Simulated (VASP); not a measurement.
**InP in VASP: how settings move the PBE single point**

Aim: see what changed inputs do to the PBE single point of InP built on the zincblende prototype, under -2.0 % strain along z alone.

The runs shown are made with VASP 6.6.1. PAW datasets, plane waves. Calculated at 0 K for a non-magnetic cell.

## Step 1: Starting point

The cell comes from an earlier relaxation with r2SCAN in another program, then strained, with the atoms relaxed again.

The symmetry is I-4m2 (No. 119, tetragonal); conventional cell a = 4.177 Å, c = 5.789 Å, 25.26 Å³ an atom. Around In lie 4 P at 2.54 Å; around P lie 4 In at 2.54 Å.

The structure in full:

```xyz
2
Lattice="0.0000 2.9538 2.8947 2.9538 0.0000 2.8947 2.9538 2.9538 0.0000" Properties=species:S:1:pos:R:3 pbc="T T T"
In    0.0000    0.0000    0.0000
P     1.4769    1.4769    1.4474
```

## Step 2: The reference run

File INCAR:

```
ENCUT = 520.000000
SIGMA = 0.020000
EDIFF = 1.00e-07
GGA = PE
PREC = Accurate
IBRION = -1
ISIF = 2
ISMEAR = -1
NBANDS = 16
NELM = 120
NSW = 0
LASPH = .TRUE.
LCHARG = .TRUE.
LELF = .TRUE.
LWAVE = .FALSE.
LREAL = .FALSE.
```

File KPOINTS:

```
KPOINTS created by Atomic Simulation Environment
0
Gamma
8 8 8
0 0 0
```

File POSCAR:

```
In P
 1.0000000000000000
     0.0000000000000000    2.9537876505999998    2.8947118976000001
     2.9537876505999998    0.0000000000000000    2.8947118976000001
     2.9537876505999998    2.9537876505999998    0.0000000000000000
 In  P
   1   1
Cartesian
  0.0000000000000000  0.0000000000000000  0.0000000000000000
  1.4768938252999999  1.4768938252999999  1.4473559487999998
```

A file KPOINTS_OPT adds named points for the levels; it doesn't enter the self-consistent loop.

Potentials: the recommended PBE PAW datasets, 18 valence electrons.

Started as:

```sh
$ mpirun -np 1 vasp_std
```

The closing lines of the self-consistent loop in OSZICAR:

```text
DAV:  13    -0.838269525087E+01   -0.39001E-06   -0.15533E-06  2464   0.610E-03    0.926E-03
DAV:  14    -0.838269539969E+01   -0.14882E-06   -0.19898E-07  2464   0.450E-03    0.174E-03
DAV:  15    -0.838269542757E+01   -0.27873E-07   -0.12408E-08  1592   0.908E-04
   1 F= -.83826954E+01 E0= -.83826954E+01  d E =-.385284E-09
```

Run time: 18 s. Hardware: 1 MPI rank of Intel Xeon 6975P-C, shared host; peak memory 0.21 GiB.

It gives: energy (σ→0) -8.3827 eV, pressure 3.01 GPa, gap on the mesh 0.63 eV.

## Step 3: Try 1

Edit INCAR of step 2 so:

```diff
@@ -12,5 +12,5 @@
 LASPH = .TRUE.
-LCHARG = .TRUE.
-LELF = .TRUE.
+LCHARG = .FALSE.
 LWAVE = .FALSE.
 LREAL = .FALSE.
+NELECT = 18.02
```

KPOINTS is that of step 2.

POSCAR is that of step 2.

Started as:

```sh
$ mpirun -np 1 vasp_std
```

Printed to the terminal (iteration lines stand in OSZICAR):

```text
POSCAR found type information on POSCAR InP
 POSCAR found :  2 types and       2 ions
 LDA part: xc-table for (Slater+PW92), standard interpolation
 POSCAR, INCAR and KPOINTS ok, starting setup
 FFT: planning ... GRIDC
 FFT: planning ... GRID_SOFT
 FFT: planning ... GRID
 WAVECAR not read
 entering main loop
 the old and the new charge density differ
    0.570E+00
```

OSZICAR:

```text
N       E                     dE             d eps       ncg     rms          rms(c)
DAV:   1     0.113409605972E+03    0.11341E+03   -0.83853E+03  1896   0.125E+03
DAV:   2    -0.917897881844E+00   -0.11433E+03   -0.10889E+03  2040   0.300E+02
DAV:   3    -0.847940107159E+01   -0.75615E+01   -0.75205E+01  2512   0.756E+01
DAV:   4    -0.867255533210E+01   -0.19315E+00   -0.19310E+00  2384   0.130E+01
DAV:   5    -0.868124852715E+01   -0.86932E-02   -0.86930E-02  2856   0.235E+00    0.570E+00
DAV:   6    -0.828092321010E+01    0.40033E+00   -0.63168E-01  3080   0.128E+01    0.342E+00
DAV:   7    -0.825213244202E+01    0.28791E-01   -0.16052E-01  2736   0.315E+00    0.127E+00
DAV:   8    -0.825238541722E+01   -0.25298E-03   -0.15153E-02  2416   0.144E+00    0.322E-01
DAV:   9    -0.825298374117E+01   -0.59832E-03   -0.12424E-03  2456   0.369E-01    0.157E-01
DAV:  10    -0.825314117108E+01   -0.15743E-03   -0.25017E-04  2856   0.214E-01    0.997E-02
DAV:  11    -0.825321513394E+01   -0.73963E-04   -0.12387E-04  2352   0.100E-01    0.449E-02
DAV:  12    -0.825321473382E+01    0.40011E-06   -0.75743E-06  2200   0.258E-02    0.112E-02
DAV:  13    -0.825321512854E+01   -0.39472E-06   -0.15196E-06  2472   0.609E-03    0.888E-03
DAV:  14    -0.825321525874E+01   -0.13020E-06   -0.19521E-07  2488   0.458E-03    0.159E-03
DAV:  15    -0.825321528188E+01   -0.23135E-07   -0.10729E-08  1552   0.832E-04
   1 F= -.82532153E+01 E0= -.82530729E+01  d E =-.284696E-03
```

Parts of OUTCAR:

```text
k-points           NKPTS =     59   k-points in BZ     NKDIM =     59   number of bands    NBANDS=     16

   NELECT =      18.0200    total number of electrons

   dimension x,y,z NGX =    32 NGY =   32 NGZ =   32
   dimension x,y,z NGXF=    64 NGYF=   64 NGZF=   64

  energy-cutoff  :      520.00
  volume of cell :       50.51
      direct lattice vectors                 reciprocal lattice vectors
     0.000000000  2.953787651  2.894711898    -0.169274186  0.169274186  0.172728761
     2.953787651  0.000000000  2.894711898     0.169274186 -0.169274186  0.172728761
     2.953787651  2.953787651  0.000000000     0.169274186  0.169274186 -0.172728761

 k-points in reciprocal lattice and weights: KPOINTS created by Atomic Simulation Env
   0.00000000  0.00000000  0.00000000       0.002
   0.12500000  0.00000000  0.00000000       0.016
   0.25000000  0.00000000  0.00000000       0.016
   0.37500000  0.00000000  0.00000000       0.016
   0.50000000  0.00000000  0.00000000       0.008
   0.12500000  0.12500000  0.00000000       0.004
   0.25000000  0.12500000  0.00000000       0.016
   0.37500000  0.12500000  0.00000000       0.016
[... 51 more k-points ...]

 E-fermi :   6.6700

 k-point     1 :       0.0000    0.0000    0.0000
  band No.  band energies     occupation
      1      -9.0273      2.00000
      2      -9.0273      2.00000
      3      -9.0187      2.00000
      4      -8.8755      2.00000
      5      -8.8731      2.00000
      6      -6.3443      2.00000
      7       5.1189      2.00000
      8       5.1189      2.00000
      9       5.2105      2.00000
     10       5.8363      2.00000
     11       9.2189      0.00000
     12       9.2495      0.00000
     13       9.2495      0.00000
     14      13.6930      0.00000
     15      14.4349      0.00000
     16      14.7357      0.00000

 k-point     2 :       0.1250    0.0000    0.0000
  band No.  band energies     occupation
      1      -9.0436      2.00000
      2      -9.0198      2.00000
      3      -9.0139      2.00000
      4      -8.8757      2.00000
      5      -8.8726      2.00000
      6      -6.1667      2.00000
      7       3.6085      2.00000
      8       4.9279      2.00000
      9       5.0017      2.00000
     10       6.7860      0.00603
     11       9.3664      0.00000
     12       9.5192      0.00000
     13       9.5304      0.00000
     14      13.8369      0.00000
     15      14.0385      0.00000
     16      14.4925      0.00000

 k-point     3 :       0.2500    0.0000    0.0000
  band No.  band energies     occupation
      1      -9.0860      2.00000
      2      -9.0040      2.00000
      3      -8.9987      2.00000
      4      -8.8741      2.00000
      5      -8.8691      2.00000
      6      -5.6707      2.00000
      7       1.7151      2.00000
      8       4.5461      2.00000
      9       4.6450      2.00000
     10       6.9282      0.00000
     11       9.9088      0.00000
     12       9.9514      0.00000
     13      10.4676      0.00000
     14      13.6872      0.00000
     15      13.7475      0.00000
     16      14.2956      0.00000

[... the tables of k-points 4 to 59 left out ...]

  Total        1.1511454      1.1511454      1.3794663      0.0000000     -0.0000000      0.0000000
  in kB       36.5129456     36.5129456     43.7550115      0.0000000     -0.0000000      0.0000000
  external PRESSURE =      38.9269675 kB  Pullay stress =       0.0000000 kB

 POSITION                                       TOTAL-FORCE (eV/Angst)
 -----------------------------------------------------------------------------------
      0.00000      0.00000      0.00000        -0.000000     -0.000000     -0.000000
      1.47689      1.47689      1.44736         0.000000      0.000000      0.000000
 -----------------------------------------------------------------------------------
    total drift:                                0.000000      0.000000     -0.000001

  FREE ENERGIE OF THE ION-ELECTRON SYSTEM (eV)
  ---------------------------------------------------
  free  energy   TOTEN  =        -8.2532152819 eV

  energy  without entropy=       -8.2529305855  energy(sigma->0) =       -8.25307293
```

Wall time 16 s (1 MPI rank of Intel Xeon 6975P-C, shared host); peak memory 0.2 GiB.

Changed: NELECT = 18.02. The run ends normally. Its total energy is on another scale than the reference's; the pressure goes from 3.0 to 3.9 GPa. The pressure of a charged cell depends on the background and is no physical response. The cell is charged, with a uniform background to balance it.

## Step 4: Try 2

Edit INCAR of step 2 so:

```diff
@@ -12,5 +12,5 @@
 LASPH = .TRUE.
-LCHARG = .TRUE.
-LELF = .TRUE.
+LCHARG = .FALSE.
 LWAVE = .FALSE.
 LREAL = .FALSE.
+ALGO = VeryFast
```

KPOINTS is that of step 2.

POSCAR is that of step 2.

Started as:

```sh
$ mpirun -np 1 vasp_std
```

Standard output, without the iteration lines:

```text
POSCAR found type information on POSCAR InP
 POSCAR found :  2 types and       2 ions
 LDA part: xc-table for (Slater+PW92), standard interpolation
 POSCAR, INCAR and KPOINTS ok, starting setup
 FFT: planning ... GRIDC
 FFT: planning ... GRID_SOFT
 FFT: planning ... GRID
 WAVECAR not read
 entering main loop
WARNING in EDDRMM: call to ZHEGV failed, returncode =   8  4     16
```

OSZICAR:

```text
N       E                     dE             d eps       ncg     rms          rms(c)
RMM:   1     0.102122650771E+03    0.10212E+03   -0.63704E+03   944   0.106E+03
RMM:   2    -0.663200501534E+01   -0.10875E+03   -0.14616E+03   944   0.236E+02
RMM:   3    -0.469986106353E+01    0.19321E+01   -0.12386E+02   944   0.110E+02
RMM:   4    -0.827251967363E+01   -0.35727E+01   -0.31921E+01   944   0.554E+01
RMM:   5    -0.871086506397E+01   -0.43835E+00   -0.13999E+01   944   0.360E+01
RMM:   6    -0.874309696842E+01   -0.32232E-01   -0.63407E+00   944   0.212E+01
RMM:   7    -0.879533516693E+01   -0.52238E-01   -0.35583E+00   944   0.149E+01
RMM:   8    -0.880503212780E+01   -0.96970E-02   -0.61990E+00   944   0.110E+01
RMM:   9    -0.875101052677E+01    0.54022E-01   -0.24100E+00  3185   0.818E+00
RMM:  10    -0.879923329162E+01   -0.48223E-01   -0.17205E-01  3202   0.210E+00
RMM:  11    -0.880313694721E+01   -0.39037E-02   -0.39108E-02  3382   0.953E-01
RMM:  12    -0.880375377910E+01   -0.61683E-03   -0.57686E-03  3326   0.342E-01    0.560E+00
RMM:  13    -0.841294915087E+01    0.39080E+00   -0.47741E-01  3085   0.554E+00    0.321E+00
RMM:  14    -0.838170280468E+01    0.31246E-01   -0.10933E-01  2832   0.177E+00    0.139E+00
RMM:  15    -0.838175371598E+01   -0.50911E-04   -0.19503E-02  2406   0.184E+00    0.124E-01
RMM:  16    -0.838231451093E+01   -0.56079E-03   -0.81011E-03  2757   0.966E-01    0.751E-02
RMM:  17    -0.838257450158E+01   -0.25999E-03   -0.29208E-03  3047   0.507E-01    0.766E-02
RMM:  18    -0.838264528464E+01   -0.70783E-04   -0.30246E-04  3037   0.144E-01    0.593E-02
RMM:  19    -0.838268599572E+01   -0.40711E-04   -0.41132E-05  2400   0.494E-02    0.926E-03
RMM:  20    -0.838269462879E+01   -0.86331E-05   -0.19163E-05  2494   0.331E-02    0.113E-02
RMM:  21    -0.838269534853E+01   -0.71975E-06   -0.71106E-06  3178   0.185E-02    0.611E-03
RMM:  22    -0.838269542087E+01   -0.72331E-07   -0.12220E-06  2745   0.744E-03    0.593E-03
RMM:  23    -0.838269546931E+01   -0.48446E-07   -0.20308E-07  1903   0.363E-03
   1 F= -.83826955E+01 E0= -.83826955E+01  d E =-.383897E-09
```

From OUTCAR:

```text
k-points           NKPTS =     59   k-points in BZ     NKDIM =     59   number of bands    NBANDS=     16

   NELECT =      18.0000    total number of electrons

   dimension x,y,z NGX =    32 NGY =   32 NGZ =   32
   dimension x,y,z NGXF=    64 NGYF=   64 NGZF=   64

  energy-cutoff  :      520.00
  volume of cell :       50.51
      direct lattice vectors                 reciprocal lattice vectors
     0.000000000  2.953787651  2.894711898    -0.169274186  0.169274186  0.172728761
     2.953787651  0.000000000  2.894711898     0.169274186 -0.169274186  0.172728761
     2.953787651  2.953787651  0.000000000     0.169274186  0.169274186 -0.172728761

 k-points in reciprocal lattice and weights: KPOINTS created by Atomic Simulation Env
   0.00000000  0.00000000  0.00000000       0.002
   0.12500000  0.00000000  0.00000000       0.016
   0.25000000  0.00000000  0.00000000       0.016
   0.37500000  0.00000000  0.00000000       0.016
   0.50000000  0.00000000  0.00000000       0.008
   0.12500000  0.12500000  0.00000000       0.004
   0.25000000  0.12500000  0.00000000       0.016
   0.37500000  0.12500000  0.00000000       0.016
[... 51 more k-points ...]

 E-fermi :   5.5266

 k-point     1 :       0.0000    0.0000    0.0000
  band No.  band energies     occupation
      1      -9.0314      2.00000
      2      -9.0314      2.00000
      3      -9.0227      2.00000
      4      -8.8798      2.00000
      5      -8.8772      2.00000
      6      -6.3415      2.00000
      7       5.1197      2.00000
      8       5.1197      2.00000
      9       5.2114      2.00000
     10       5.8413      0.00000
     11       9.2248      0.00000
     12       9.2554      0.00000
     13       9.2554      0.00000
     14      13.7114      0.00000
     15      14.4405      0.00000
     16      14.7414      0.00000

 k-point     2 :       0.1250    0.0000    0.0000
  band No.  band energies     occupation
      1      -9.0476      2.00000
      2      -9.0239      2.00000
      3      -9.0179      2.00000
      4      -8.8800      2.00000
      5      -8.8767      2.00000
      6      -6.1640      2.00000
      7       3.6110      2.00000
      8       4.9289      2.00000
      9       5.0029      2.00000
     10       6.7904      0.00000
     11       9.3733      0.00000
     12       9.5249      0.00000
     13       9.5362      0.00000
     14      13.8452      0.00000
     15      14.0471      0.00000
     16      14.5093      0.00000

 k-point     3 :       0.2500    0.0000    0.0000
  band No.  band energies     occupation
      1      -9.0899      2.00000
      2      -9.0082      2.00000
      3      -9.0027      2.00000
      4      -8.8784      2.00000
      5      -8.8732      2.00000
      6      -5.6684      2.00000
      7       1.7184      2.00000
      8       4.5476      2.00000
      9       4.6465      2.00000
     10       6.9341      0.00000
     11       9.9149      0.00000
     12       9.9573      0.00000
     13      10.4753      0.00000
     14      13.6958      0.00000
     15      13.7568      0.00000
     16      14.3138      0.00000

[... the tables of k-points 4 to 59 left out ...]

  Total        0.8656426      0.8656426      1.1091812      0.0000000      0.0000000      0.0000000
  in kB       27.4571427     27.4571427     35.1818915      0.0000000      0.0000000      0.0000000
  external PRESSURE =      30.0320590 kB  Pullay stress =       0.0000000 kB

 POSITION                                       TOTAL-FORCE (eV/Angst)
 -----------------------------------------------------------------------------------
      0.00000      0.00000      0.00000         0.000000      0.000000      0.000000
      1.47689      1.47689      1.44736        -0.000000     -0.000000     -0.000000
 -----------------------------------------------------------------------------------
    total drift:                                0.000000      0.000000     -0.000001

  FREE ENERGIE OF THE ION-ELECTRON SYSTEM (eV)
  ---------------------------------------------------
  free  energy   TOTEN  =        -8.3826954693 eV

  energy  without entropy=       -8.3826954689  energy(sigma->0) =       -8.38269547
```

Run time: 26 s. Hardware: 1 MPI rank of Intel Xeon 6975P-C, shared host; peak memory 0.2 GiB.

Changed: ALGO = VeryFast. VASP runs to the end. Against the reference the energy moves by less than 0.1 meV/atom. The route differs and the result agrees.

## Step 5: Try 3

Edit INCAR of step 2 so:

```diff
@@ -9,8 +9,7 @@
 NBANDS = 16
-NELM = 120
 NSW = 0
 LASPH = .TRUE.
-LCHARG = .TRUE.
-LELF = .TRUE.
+LCHARG = .FALSE.
 LWAVE = .FALSE.
 LREAL = .FALSE.
+NELM = 59
```

File KPOINTS:

```
KPOINTS created by Atomic Simulation Environment
0
Gamma
12 12 12
0 0 0
```

POSCAR is that of step 2.

Started as:

```sh
$ mpirun -np 1 vasp_std
```

Printed to the terminal (iteration lines stand in OSZICAR):

```text
POSCAR found type information on POSCAR InP
 POSCAR found :  2 types and       2 ions
 LDA part: xc-table for (Slater+PW92), standard interpolation
 POSCAR, INCAR and KPOINTS ok, starting setup
 FFT: planning ... GRIDC
 FFT: planning ... GRID_SOFT
 FFT: planning ... GRID
 WAVECAR not read
 entering main loop
```

OSZICAR:

```text
N       E                     dE             d eps       ncg     rms          rms(c)
DAV:   1     0.113104692574E+03    0.11310E+03   -0.83799E+03  5264   0.125E+03
DAV:   2    -0.114229322995E+01   -0.11425E+03   -0.10941E+03  5912   0.302E+02
DAV:   3    -0.859630912029E+01   -0.74540E+01   -0.74202E+01  6624   0.751E+01
DAV:   4    -0.879540414130E+01   -0.19910E+00   -0.19903E+00  6944   0.132E+01
DAV:   5    -0.880469086205E+01   -0.92867E-02   -0.92866E-02  7584   0.243E+00    0.565E+00
DAV:   6    -0.841243969322E+01    0.39225E+00   -0.62012E-01  8464   0.128E+01    0.340E+00
DAV:   7    -0.838354068215E+01    0.28899E-01   -0.16077E-01  7496   0.318E+00    0.126E+00
DAV:   8    -0.838391287742E+01   -0.37220E-03   -0.15568E-02  6520   0.147E+00    0.326E-01
DAV:   9    -0.838452614300E+01   -0.61327E-03   -0.13018E-03  6824   0.384E-01    0.155E-01
DAV:  10    -0.838467538981E+01   -0.14925E-03   -0.24898E-04  8024   0.209E-01    0.102E-01
DAV:  11    -0.838475092680E+01   -0.75537E-04   -0.11673E-04  6448   0.945E-02    0.427E-02
DAV:  12    -0.838475042166E+01    0.50513E-06   -0.78858E-06  6328   0.283E-02    0.120E-02
DAV:  13    -0.838475079911E+01   -0.37744E-06   -0.14487E-06  6736   0.597E-03    0.935E-03
DAV:  14    -0.838475095350E+01   -0.15439E-06   -0.21454E-07  6832   0.459E-03    0.177E-03
DAV:  15    -0.838475097565E+01   -0.22145E-07   -0.10988E-08  4752   0.870E-04
   1 F= -.83847510E+01 E0= -.83847510E+01  d E =-.115384E-09
```

OUTCAR, selected sections:

```text
k-points           NKPTS =    163   k-points in BZ     NKDIM =    163   number of bands    NBANDS=     16

   NELECT =      18.0000    total number of electrons

   dimension x,y,z NGX =    32 NGY =   32 NGZ =   32
   dimension x,y,z NGXF=    64 NGYF=   64 NGZF=   64

  energy-cutoff  :      520.00
  volume of cell :       50.51
      direct lattice vectors                 reciprocal lattice vectors
     0.000000000  2.953787651  2.894711898    -0.169274186  0.169274186  0.172728761
     2.953787651  0.000000000  2.894711898     0.169274186 -0.169274186  0.172728761
     2.953787651  2.953787651  0.000000000     0.169274186  0.169274186 -0.172728761

 k-points in reciprocal lattice and weights: KPOINTS created by Atomic Simulation Env
   0.00000000  0.00000000  0.00000000       0.001
   0.08333333  0.00000000  0.00000000       0.005
   0.16666667  0.00000000  0.00000000       0.005
   0.25000000  0.00000000  0.00000000       0.005
   0.33333333  0.00000000  0.00000000       0.005
   0.41666667 -0.00000000  0.00000000       0.005
   0.50000000  0.00000000  0.00000000       0.002
   0.08333333  0.08333333  0.00000000       0.001
[... 155 more k-points ...]

 E-fermi :   5.5241

 k-point     1 :       0.0000    0.0000    0.0000
  band No.  band energies     occupation
      1      -9.0312      2.00000
      2      -9.0312      2.00000
      3      -9.0225      2.00000
      4      -8.8796      2.00000
      5      -8.8769      2.00000
      6      -6.3428      2.00000
      7       5.1183      2.00000
      8       5.1183      2.00000
      9       5.2099      2.00000
     10       5.8403      0.00000
     11       9.2244      0.00000
     12       9.2549      0.00000
     13       9.2549      0.00000
     14      13.7105      0.00000
     15      14.4398      0.00000
     16      14.7407      0.00000

 k-point     2 :       0.0833    0.0000    0.0000
  band No.  band energies     occupation
      1      -9.0379      2.00000
      2      -9.0278      2.00000
      3      -9.0211      2.00000
      4      -8.8797      2.00000
      5      -8.8768      2.00000
      6      -6.2632      2.00000
      7       4.2349      2.00000
      8       5.0279      2.00000
      9       5.0958      2.00000
     10       6.5030      0.00000
     11       9.2628      0.00000
     12       9.3822      0.00000
     13       9.3855      0.00000
     14      14.0848      0.00000
     15      14.1083      0.00000
     16      14.3561      0.00000

 k-point     3 :       0.1667    0.0000    0.0000
  band No.  band energies     occupation
      1      -9.0601      2.00000
      2      -9.0188      2.00000
      3      -9.0131      2.00000
      4      -8.8796      2.00000
      5      -8.8758      2.00000
      6      -6.0313      2.00000
      7       2.9702      2.00000
      8       4.8061      2.00000
      9       4.8878      2.00000
     10       6.9384      0.00000
     11       9.5910      0.00000
     12       9.6783      0.00000
     13       9.7328      0.00000
     14      13.6753      0.00000
     15      13.8420      0.00000
     16      14.6462      0.00000

[... the tables of k-points 4 to 163 left out ...]

  Total        0.8708727      0.8708727      1.1136910      0.0000000      0.0000000     -0.0000000
  in kB       27.6230335     27.6230335     35.3249376      0.0000000      0.0000000     -0.0000000
  external PRESSURE =      30.1903349 kB  Pullay stress =       0.0000000 kB

 POSITION                                       TOTAL-FORCE (eV/Angst)
 -----------------------------------------------------------------------------------
      0.00000      0.00000      0.00000         0.000000     -0.000000     -0.000000
      1.47689      1.47689      1.44736        -0.000000      0.000000      0.000000
 -----------------------------------------------------------------------------------
    total drift:                                0.000000      0.000000     -0.000001

  FREE ENERGIE OF THE ION-ELECTRON SYSTEM (eV)
  ---------------------------------------------------
  free  energy   TOTEN  =        -8.3847509756 eV

  energy  without entropy=       -8.3847509755  energy(sigma->0) =       -8.38475098
```

Run time: 40 s. Hardware: 1 MPI rank of Intel Xeon 6975P-C, shared host; peak memory 0.25 GiB.

Changed: NELM = 59, mesh 12×12×12. The run ends normally. Against the reference the energy moves by -1.0 meV/atom.

[end of part 1 of 2]
